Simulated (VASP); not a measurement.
Given:

```xyz
4
Lattice="3.6760 0.0000 0.0000 0.0000 3.6760 0.0000 0.0000 0.0000 3.6760" Properties=species:S:1:pos:R:3 pbc="T T T"
Cu     0.0000     1.8380     1.8380
Cu     1.8380     0.0000     1.8380
Cu     1.8380     1.8380     0.0000
Au     0.0000     0.0000     0.0000
```

Calculation: rev-vdW-DF2, VASP's PBE PAW potentials (set 64) (plane waves; VASP). Run with 520 eV cut-off, 8×8×8 Γ-centred mesh, first-order Methfessel-Paxton smearing of 0.10 eV, potentials Cu Au.

**Question.** Give the stress tensor in GPa (positive for a compressed cell).

**Answer.** 
```
11.74   0.00   0.00
 0.00  11.74   0.00
 0.00   0.00  11.74
```
The pressure is its mean diagonal, 11.74 GPa.

The compound is Cu3Au in the L1_2 structure. This cell is one point of a volume scan, at 0.94 of the reference volume.
